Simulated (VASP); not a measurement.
```xyz
4
Lattice="0.0000 3.6874 3.6874 3.6874 0.0000 3.6874 3.6874 3.6874 0.0000" Properties=species:S:1:pos:R:3 pbc="T T T"
Ce     0.0000     0.0000     0.0000
Mg     5.5311     5.5311     5.5311
Mg     1.8437     1.8437     1.8437
Mg     3.6874     3.6874     3.6874
```

All values below come from LDA (Ceperley-Alder, Perdew-Zunger), VASP's LDA PAW potentials (set 64) (plane waves; VASP). Settings: 300 eV cut-off, 5×5×5 Γ-centred mesh, Gaussian smearing of 0.20 eV, potentials Ce Mg.

At this cut-off the stress carries a Pulay error, which pulls relaxed volumes low. The run has a spin-polarised start.

Q: Predict the cell moment, energy per atom (σ→0), pressure, band gap (on the k-mesh) with the smallest direct gap where there is one.

A: 
```yaml
band gap (on the k-mesh): none (metal, semimetal or under 0.01 eV)
cell_moment: 0.98 μB
energy per atom (σ→0): -3.061 eV/atom
pressure: -2.83 GPa
```

Q: Give the moment on each site (PAW-sphere projection).

A: 
```
site  moment (μB)
----  -----------
Ce1          0.87
Mg2          0.00
Mg3          0.00
Mg4          0.00
```

Total energies compare only between runs with the same potentials, cut-off and functional.

The structure comes from a computed database's CeMg3 entry; how it stands against other phases isn't given here. The cell was not relaxed at this level. VASP warned that the highest band is occupied, so more bands are needed.
